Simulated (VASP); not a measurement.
Output of a VASP run:

### OSZICAR
```
       N       E                     dE             d eps       ncg     rms          rms(c)
DAV:   1     0.352043780278E+01    0.35204E+01   -0.23674E+03   256   0.575E+02
DAV:   2    -0.918420836875E+01   -0.12705E+02   -0.11351E+02   368   0.557E+01
DAV:   3    -0.945788949481E+01   -0.27368E+00   -0.27368E+00   320   0.986E+00
DAV:   4    -0.945908577207E+01   -0.11963E-02   -0.11963E-02   408   0.788E-01
DAV:   5    -0.945908979680E+01   -0.40247E-05   -0.40248E-05   304   0.322E-02    0.350E+00
DAV:   6    -0.896493932467E+01    0.49415E+00   -0.12400E+00   272   0.464E+00    0.197E+00
DAV:   7    -0.889571182919E+01    0.69227E-01   -0.40360E-01   320   0.285E+00    0.918E-01
DAV:   8    -0.889561268577E+01    0.99143E-04   -0.10941E-02   272   0.770E-01    0.230E-01
DAV:   9    -0.889560836698E+01    0.43188E-05   -0.14732E-04   368   0.949E-02    0.157E-01
DAV:  10    -0.889569395916E+01   -0.85592E-04   -0.19719E-04   264   0.814E-02    0.627E-02
DAV:  11    -0.889568847703E+01    0.54821E-05   -0.82935E-06   304   0.154E-02    0.346E-02
DAV:  12    -0.889568668256E+01    0.17945E-05   -0.13927E-05   256   0.175E-02    0.517E-03
DAV:  13    -0.889568677313E+01   -0.90568E-07   -0.43144E-07   192   0.432E-03
   1 F= -.88956868E+01 E0= -.88956813E+01  d E =-.109359E-04
```

**OUTCAR**
```
------------------------ aborting loop because EDIFF is reached ----------------------------------------
  FORCE on cell =-STRESS in cart. coord.  units (eV):
  Direction    XX          YY          ZZ          XY          YZ          ZX
  --------------------------------------------------------------------------------------
  Total       -0.0183770     -0.0183770     -0.0183770     -0.0000000      0.0000000     -0.0000000
  in kB       -0.4575666     -0.4575666     -0.4575666     -0.0000000      0.0000000     -0.0000000
  external PRESSURE =      -0.4575666 kB  Pullay stress =       0.0000000 kB
  volume of cell :       64.35
      direct lattice vectors                 reciprocal lattice vectors
     0.000000000  3.180538157  3.180538157    -0.157206100  0.157206100  0.157206100
     3.180538157  0.000000000  3.180538157     0.157206100 -0.157206100  0.157206100
     3.180538157  3.180538157  0.000000000     0.157206100  0.157206100 -0.157206100
  FREE ENERGIE OF THE ION-ELECTRON SYSTEM (eV)
  ---------------------------------------------------
  free  energy   TOTEN  =        -8.8956867731 eV

  energy  without entropy=       -8.8956758372  energy(sigma->0) =       -8.89568131
```
(Selected blocks of OUTCAR.)

**POSCAR**
```
Mg2Si
1
    0.0000000000     3.1805381567     3.1805381567
    3.1805381567     0.0000000000     3.1805381567
    3.1805381567     3.1805381567     0.0000000000
Mg Si
2 1
Direct
  0.2500000000   0.2500000000   0.2500000000
  0.7500000000   0.7500000000   0.7500000000
  1.0000000000   0.0000000000   1.0000000000
```

Problem. Write an INCAR and KPOINTS that could have produced this output.

Solution. One answer among several that fit: the input of the run itself, PBE GGA, plane waves, VASP's PBE PAW potentials (set 64).

File KPOINTS:
```
Automatic mesh
0
Gamma
6 6 6
0 0 0
```

### INCAR
```
ISMEAR  =  0   # Gaussian
LCHARG  =  .False.
LREAL  =  .False.   # projection in real space or not
SIGMA  =  0.05   # width (eV)
ALGO  =  Normal   # blocked Davidson
SYSTEM  =  Mg2Si
EDIFF  =  1E-6   # SCF stop (eV)
LASPH  =  .True.   # aspherical one-centre terms
NELM  =  100
LWAVE  =  .True.
ENCUT  =  400   # plane-wave cut-off (eV)
GGA  =  PE   # PBE
PREC  =  Accurate
```

POTCAR, in this order: Mg Si (PBE.64 set). Program: vasp_std.

The structure comes from a computed database's Mg2Si entry (Fm-3m); how it stands against other phases isn't given here. It was relaxed first.
